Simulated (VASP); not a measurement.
# Si (a cell with a defect) in VASP: single point with PBEsol

Aim: the single point of Si (a cell with a defect) with PBEsol.

All numbers are computed with VASP 6.6.1; they aren't measurements. Logs are shortened: lines on timing, memory, paths and dates and some standing lists are left out, and cuts for length are marked.

**1. The cell of the first run**

The cell holds a defect, 17 atoms: a = 7.679 Å, b = 7.679 Å, c = 7.679 Å, α = 60.00°, β = 60.00°, γ = 60.00°.

**2. Single point, PBEsol**

INCAR

```
SYSTEM = Si
PREC = Accurate ; ENCUT = 520
EDIFF = 1E-6 ; ISMEAR = 0
SIGMA = 0.02 ; LREAL = Auto
LASPH = .TRUE. ; NELM = 60
ALGO = Normal ; ISIF = 2
LWAVE = .FALSE. ; LCHARG = .FALSE.
GGA = PS ; NBANDS = 48
```

KPOINTS

```
regular mesh
0
G
  2 2 2
  0 0 0
```

POSCAR

```
Si
1.0
    0.0000000000      5.4300000000      5.4300000000
    5.4300000000      0.0000000000      5.4300000000
    5.4300000000      5.4300000000      0.0000000000
Si
17
Direct
   -0.0433902394      0.0143852670      0.0144552486
    0.1215387661      0.1155221915      0.1156945672
    0.0040208103     -0.0223125230      0.5089556169
    0.1215894107      0.1156772560      0.6470873849
    0.0040558011      0.5088123389     -0.0219209945
    0.1215378453      0.6470442910      0.1158096685
    0.0040117864      0.5092644567      0.5091241252
    0.1687767035      0.6103113260      0.6106599448
    0.4929090239     -0.0009933702     -0.0008974217
    0.5821117864      0.1392217311      0.1394515654
    0.4929976980     -0.0011916206      0.5092592081
    0.6326337017      0.1157069982      0.6259206262
    0.4929343462      0.5090089319     -0.0009868324
    0.6326001842      0.6258020258      0.1157731123
    0.5432389503      0.4855045120      0.4856245856
    0.6326636280      0.6256295580      0.6258354512
    1.0631969613      0.3121205341      0.3125479742
```

Potentials or basis: VASP PAW PBE potentials, release 64 (Si).

Run with:

```sh
cat potpaw_PBE.64/Si/POTCAR > POTCAR
mpirun -np 1 vasp_std > vasp.out
```

OUTCAR:

```text
SYSTEM = Si
   PREC = Accurate
   ENCUT = 520
   EDIFF = 1E-6
   ISMEAR = 0
   LREAL = Auto
   LASPH = .TRUE.
   NELM = 60
   ISIF = 2
   GGA = PS

 ion  position               nearest neighbor table
   1  0.957  0.014  0.014-   2 2.32   6 2.32   4 2.32  10 2.35
   2  0.122  0.116  0.116-   1 2.32   9 2.33  17 2.39   3 2.47   5 2.47
   3  0.004  0.978  0.509-   8 2.32  12 2.33  17 2.38   2 2.47   4 2.47
   4  0.122  0.116  0.647-   1 2.32  11 2.33  17 2.38   7 2.47   3 2.47
   5  0.004  0.509  0.978-   8 2.32  14 2.33  17 2.38   2 2.47   6 2.47
   6  0.122  0.647  0.116-   1 2.32  13 2.33  17 2.38   7 2.47   5 2.47
   7  0.004  0.509  0.509-   8 2.32  16 2.33  17 2.39   6 2.47   4 2.47
   8  0.169  0.610  0.611-   7 2.32   3 2.32   5 2.32  15 2.35
   9  0.493  0.999  0.999-  10 2.33   2 2.33  12 2.34  14 2.34
  10  0.582  0.139  0.139-   9 2.33  13 2.33  11 2.33   1 2.35
  11  0.493  0.999  0.509-  10 2.33   4 2.33  16 2.34  12 2.34
  12  0.633  0.116  0.626-  15 2.33   3 2.33   9 2.34  11 2.34
  13  0.493  0.509  0.999-  10 2.33   6 2.33  16 2.34  14 2.34
  14  0.633  0.626  0.116-  15 2.33   5 2.33   9 2.34  13 2.34
  15  0.543  0.486  0.486-  16 2.33  12 2.33  14 2.33   8 2.35
  16  0.633  0.626  0.626-  15 2.33   7 2.33  11 2.34  13 2.34
  17  0.063  0.312  0.313-   4 2.38   3 2.38   5 2.38   6 2.38   7 2.39   2 2.39

  LATTYP: Found a face centered cubic cell.
 ALAT       =    10.8600000000

  Lattice vectors:

 A1 = (   0.0000000000,   5.4300000000,   5.4300000000)
 A2 = (   5.4300000000,   0.0000000000,   5.4300000000)
 A3 = (   5.4300000000,   5.4300000000,   0.0000000000)

Analysis of symmetry for initial positions (statically):
=====================================================================
 Subroutine PRICEL returns:
 Original cell was already a primitive cell.

 Routine SETGRP: Setting up the symmetry group for a
 face centered cubic supercell.

 Subroutine GETGRP returns: Found  1 space group operations
 (whereof  1 operations were pure point group operations)
 out of a pool of 48 trial point group operations.

The static configuration has the point symmetry C_1 .

Analysis of symmetry for dynamics (positions and initial velocities):
=====================================================================
 Subroutine PRICEL returns:
 Original cell was already a primitive cell.

 Routine SETGRP: Setting up the symmetry group for a
 face centered cubic supercell.

 Subroutine GETGRP returns: Found  1 space group operations
 (whereof  1 operations were pure point group operations)
 out of a pool of 48 trial point group operations.

The dynamic configuration has the point symmetry C_1 .

 Subroutine INISYM returns: Found  1 space group operations
 (whereof  1 operations are pure point group operations),
 and found     1 'primitive' translations

----------------------------------------------------------------------------------------

                                     Primitive cell

  volume of cell :     320.2060

  direct lattice vectors                    reciprocal lattice vectors
     0.000000000  5.430000000  5.430000000    -0.092081031  0.092081031  0.092081031
     5.430000000  0.000000000  5.430000000     0.092081031 -0.092081031  0.092081031
     5.430000000  5.430000000  0.000000000     0.092081031  0.092081031 -0.092081031

  length of vectors
     7.679179644  7.679179644  7.679179644     0.159489025  0.159489025  0.159489025

  position of ions in fractional coordinates (direct lattice)
     0.956609761  0.014385267  0.014455249
     0.121538766  0.115522191  0.115694567
     0.004020810  0.977687477  0.508955617
     0.121589411  0.115677256  0.647087385
     0.004055801  0.508812339  0.978079005
     0.121537845  0.647044291  0.115809668
[... 9 lines left out ...]
     0.632663628  0.625629558  0.625835451
     0.063196961  0.312120534  0.312547974

  ion indices of the primitive-cell ions
   primitive index   ion index
                 1           1
                 2           2
                 3           3
                 4           4
                 5           5
                 6           6
[... 9 lines left out ...]
                16          16
                17          17

----------------------------------------------------------------------------------------

 KPOINTS: regular mesh

Automatic generation of k-mesh.
 Grid dimensions read from file:
 generate k-points for:    2    2    2

 Generating k-lattice:

  Cartesian coordinates                     Fractional coordinates (reciprocal lattice)
    -0.046040516  0.046040516  0.046040516     0.500000000  0.000000000  0.000000000
     0.046040516 -0.046040516  0.046040516     0.000000000  0.500000000  0.000000000
     0.046040516  0.046040516 -0.046040516     0.000000000  0.000000000  0.500000000

  Length of vectors
     0.079744512  0.079744512  0.079744512

  Shift w.r.t. Gamma in fractional coordinates (k-lattice)
     0.000000000  0.000000000  0.000000000

 Subroutine IBZKPT returns following result:
 ===========================================

 Found      8 irreducible k-points:

 Following reciprocal coordinates:
            Coordinates               Weight
  0.000000  0.000000  0.000000      1.000000
  0.500000  0.000000  0.000000      1.000000
  0.000000  0.500000  0.000000      1.000000
  0.000000  0.000000  0.500000      1.000000
  0.500000  0.500000  0.500000      1.000000
  0.500000  0.500000  0.000000      1.000000
  0.000000  0.500000  0.500000      1.000000
  0.500000  0.000000  0.500000      1.000000
   k-points           NKPTS =      8   k-points in BZ     NKDIM =      8   number of bands    NBANDS=     48
   number of dos      NEDOS =    301   number of ions     NIONS =     17
   total plane-waves  NPLWV = 216000
   dimension x,y,z NGX =    60 NGY =   60 NGZ =   60
   dimension x,y,z NGXF=   120 NGYF=  120 NGZF=  120
   ions per type =              17
   NGX,Y,Z   is equivalent  to a cutoff of  12.99, 12.99, 12.99 a.u.
   NGXF,Y,Z  is equivalent  to a cutoff of  25.98, 25.98, 25.98 a.u.
 SYSTEM =  Si
   PREC   = accura    normal or accurate (medium, high low for compatibility)
   ISTART =      0    job   : 0-new  1-cont  2-samecut
   ICHARG =      2    charge: 1-file 2-atom 10-const
   ISPIN  =      1    spin polarized calculation?
   LNONCOLLINEAR =      F non collinear calculations
   LSORBIT =      F    spin-orbit coupling
   LASPH  =      T    aspherical Exc in radial PAW
   ENCUT  =  520.0 eV  38.22 Ry    6.18 a.u.  14.28 14.28 14.28*2*pi/ulx,y,z
   NELM   =     60;   NELMIN=  2; NELMDL= -5     # of ELM steps
   EDIFF  = 0.1E-05   stopping-criterion for ELM
   LREAL  =      T    real-space projection
   EDIFFG = 0.1E-04   stopping-criterion for IOM
   NSW    =      0    number of steps for IOM
   IBRION =     -1    ionic relax: 0-MD 1-quasi-New 2-CG
   NFREE  =      0    steps in history (QN), initial steepest desc. (CG)
   ISIF   =      2    stress and relaxation
   ISYM   =      2    0-nonsym 1-usesym 2-fastsym
   POTIM  = 0.5000    time-step for ionic-motion
   TEBEG  =    0.0;   TEEND  =   0.0 temperature during run
   PSTRESS=    0.0 pullay stress
   NELECT =      68.0000    total number of electrons
   NUPDOWN=      -1.0000    fix difference up-down
   EMIN   =  10.00;   EMAX   =-10.00  energy-range for DOS
   EFERMI =   0.00;   METHOD = LEGACY
   ISMEAR =     0;   SIGMA  =   0.02  broadening in eV -4-tet -1-fermi 0-gaus
   EFERMI_NEDOS =   21; number of points for ismear=-14 and -15
   IALGO  =     38    algorithm
   IMIX   =      4    mixing-type and parameters
     AMIX     =   0.40;   BMIX     =  1.00
     AMIX_MAG =   1.60;   BMIX_MAG =  1.00
  volume/ion in A,a.u.               =      18.84       127.11
  Fermi-wavevector in a.u.,A,eV,Ry     =   0.976715  1.845724 12.979587  0.953973
  Thomas-Fermi vector in A             =   2.107356
   LORBIT       =      0    0 simple, 1 ext, 2 COOP (PROOUT), +10 PAW based schemes
   GGA     = PS    functional components
   LHFCALC =     F    Hartree Fock is set to
   AEXX    =    0.0000 exact exchange contribution
   IVDW    =     0    specifies the selected vdW correction
   LEPSILON=     F    determine dielectric tensor
   LRPA    =     F    only Hartree local field effects (RPA)
 non-spin polarized calculation
 Gauss-broadening in eV      SIGMA  =   0.02
  energy-cutoff  :      520.00
  volume of cell :      320.21
 maximum number of plane-waves:      8646
 NGX is ok and might be reduce to    60
   NGX = 29   NGY = 29   NGZ = 29

 number of electron      68.0000000 magnetization

 Free energy of the ion-electron system (eV)
  ---------------------------------------------------
  ext. energy  EPLUGINS =         0.00000000
  ---------------------------------------------------
  free energy    TOTEN  =       -93.60446468 eV

  energy without entropy =      -93.60167542  energy(sigma->0) =      -93.60307005

 E-fermi :   6.6382     XC(G=0):  -9.8165

 val. band max:        6.6361075751   @ k =   0.0000   0.0000   0.0000
 cond. band min:       6.6403593310   @ k =   0.0000   0.0000   0.0000
 fundamental gap:      0.0042517559
 Fermi energy:         6.6382334432

 k-point     1 :       0.0000    0.0000    0.0000
  band No.  band energies     occupation
      1      -6.3108      2.00000
      2      -3.9924      2.00000
      3      -3.7043      2.00000
      4      -3.7023      2.00000
      5      -3.4667      2.00000
      6      -2.6115      2.00000
[... 38 lines left out ...]
     45       8.7171      0.00000
     46       8.7309      0.00000

 k-point     2 :       0.5000    0.0000    0.0000
  band No.  band energies     occupation
      1      -5.9250      2.00000
      2      -4.9378      2.00000
      3      -3.4911      2.00000
      4      -3.4888      2.00000
      5      -3.4508      2.00000
      6      -3.0786      2.00000
[... 38 lines left out ...]
     45       9.7387      0.00000
     46      10.2079      0.00000

 k-point     3 :       0.0000    0.5000    0.0000
  band No.  band energies     occupation
      1      -5.8467      2.00000
      2      -5.0708      2.00000
      3      -3.7256      2.00000
      4      -3.5195      2.00000
      5      -3.2412      2.00000
      6      -3.0882      2.00000
[... 38 lines left out ...]
     45       9.4435      0.00000
     46      10.0399      0.00000

 k-point     4 :       0.0000    0.0000    0.5000
  band No.  band energies     occupation
      1      -5.8469      2.00000
      2      -5.0703      2.00000
      3      -3.7253      2.00000
      4      -3.5204      2.00000
      5      -3.2411      2.00000
      6      -3.0883      2.00000
[... 38 lines left out ...]
     45       9.4436      0.00000
     46      10.0412      0.00000

 k-point     5 :       0.5000    0.5000    0.5000
  band No.  band energies     occupation
      1      -5.8466      2.00000
      2      -5.0712      2.00000
      3      -3.7259      2.00000
      4      -3.5187      2.00000
      5      -3.2413      2.00000
      6      -3.0880      2.00000
[... 38 lines left out ...]
     45       9.4433      0.00000
     46      10.0388      0.00000

 k-point     6 :       0.5000    0.5000    0.0000
  band No.  band energies     occupation
      1      -5.7209      2.00000
      2      -4.7875      2.00000
      3      -4.1164      2.00000
      4      -3.9540      2.00000
      5      -3.8613      2.00000
      6      -3.7102      2.00000
[... 38 lines left out ...]
     45      10.3111      0.00000
     46      10.4033      0.00000

 k-point     7 :       0.0000    0.5000    0.5000
  band No.  band energies     occupation
      1      -5.7206      2.00000
      2      -4.7883      2.00000
      3      -4.1165      2.00000
      4      -3.9534      2.00000
      5      -3.8617      2.00000
      6      -3.7097      2.00000
[... 38 lines left out ...]
     45      10.3102      0.00000
     46      10.4032      0.00000

 k-point     8 :       0.5000    0.0000    0.5000
  band No.  band energies     occupation
      1      -5.7211      2.00000
      2      -4.7867      2.00000
      3      -4.1163      2.00000
      4      -3.9546      2.00000
      5      -3.8609      2.00000
      6      -3.7108      2.00000
[... 38 lines left out ...]
     45      10.3122      0.00000
     46      10.4031      0.00000
 [bands above 46 left out]

------------------------ aborting loop because EDIFF is reached ----------------------------------------

  FORCE on cell =-STRESS in cart. coord.  units (eV):
  Direction    XX          YY          ZZ          XY          YZ          ZX
  --------------------------------------------------------------------------------------
  -------------------------------------------------------------------------------------
  Total        6.6256096      6.5783636      6.6033299      0.8975490     -0.8711366      0.9337000
  in kB       33.1517870     32.9153873     33.0403082      4.4909607     -4.3588043      4.6718454
  external PRESSURE =      33.0358275 kB  Pullay stress =       0.0000000 kB

 VOLUME and BASIS-vectors are now :
 -----------------------------------------------------------------------------
  energy-cutoff  :      520.00
  volume of cell :      320.21
      direct lattice vectors                 reciprocal lattice vectors
     0.000000000  5.430000000  5.430000000    -0.092081031  0.092081031  0.092081031
     5.430000000  0.000000000  5.430000000     0.092081031 -0.092081031  0.092081031
     5.430000000  5.430000000  0.000000000     0.092081031  0.092081031 -0.092081031

 POSITION                                       TOTAL-FORCE (eV/Angst)
 -----------------------------------------------------------------------------------
      0.15660      5.27288      5.27250         0.017431     -0.019677     -0.017854
      1.25551      1.28818      1.28724        -0.040009     -0.037408     -0.042108
      8.07247      2.78546      5.33068        -0.040365      0.036825     -0.038466
      4.14181      4.17392      1.28836         0.041860      0.038225     -0.038442
      8.07382      5.33299      2.78487        -0.037701     -0.037462      0.035304
      4.14230      1.28880      4.17340         0.043474     -0.035126      0.039072
[... 9 lines left out ...]
      6.79545      6.83365      6.83253         0.052362     -0.029183     -0.030099
      3.39195      2.04029      2.03797        -0.003355     -0.004789      0.001658
 -----------------------------------------------------------------------------------
    total drift:                               -0.001269      0.003505      0.000365

  FREE ENERGIE OF THE ION-ELECTRON SYSTEM (eV)
  ---------------------------------------------------
  free  energy   TOTEN  =       -93.6044646824 eV

  energy  without entropy=      -93.6016754175  energy(sigma->0) =      -93.60307005
```

Run time: 94 s. Hardware: 1 thread of Intel Xeon 6975P-C (Granite Rapids), shared host; peak memory 0.46 GiB.

What came out:

| Property | Result |
| --- | --- |
| Free energy | -93.6045 eV |
| Pressure | 3.3 GPa |
| Largest force | 0.108 eV/Å |
| Band gap on the k mesh | zero (band 34 reaches 6.71 eV, above the bottom of band 35 at 6.64 eV) |

Forces in eV/Å, atoms in the order of the input:
```
Si   0.017 -0.020 -0.018
Si  -0.040 -0.037 -0.042
Si  -0.040  0.037 -0.038
Si   0.042  0.038 -0.038
Si  -0.038 -0.037  0.035
Si   0.043 -0.035  0.039
Si   0.039  0.039  0.040
Si  -0.018  0.019  0.018
Si  -0.054  0.030  0.031
Si   0.064 -0.061 -0.063
Si  -0.030  0.050  0.030
Si   0.030 -0.029 -0.051
Si  -0.030  0.030  0.052
Si   0.030 -0.048 -0.030
Si  -0.065  0.059  0.063
Si   0.052 -0.029 -0.030
Si  -0.003 -0.005  0.002
```

Levels at points of the mesh, in eV from the Fermi level:
```csv
k point,band 31,band 32,band 33,band 34,band 35,band 36,band 37,band 38
"(0.00, 0.00, 0.00)",-1.40,-0.61,-0.60,-0.45,0.00,0.00,0.22,0.22
"(0.50, 0.00, 0.00)",-1.39,-1.18,-1.18,0.07,0.49,0.49,1.17,1.17
"(0.00, 0.50, 0.00)",-1.30,-1.29,-0.85,-0.29,0.29,0.62,0.94,1.08
"(0.00, 0.00, 0.50)",-1.30,-1.29,-0.85,-0.29,0.29,0.62,0.94,1.08
"(0.50, 0.50, 0.50)",-1.30,-1.29,-0.85,-0.29,0.29,0.62,0.94,1.08
"(0.50, 0.50, 0.00)",-1.83,-1.66,-0.37,-0.27,0.59,1.39,1.53,1.63
"(0.00, 0.50, 0.50)",-1.83,-1.66,-0.37,-0.27,0.59,1.39,1.53,1.63
"(0.50, 0.00, 0.50)",-1.83,-1.66,-0.37,-0.27,0.59,1.39,1.53,1.63
```

Caveat: the k points lie up to 0.50 Å⁻¹ apart; the PAW data sets were made with another functional, which shifts forces and pressure a little.
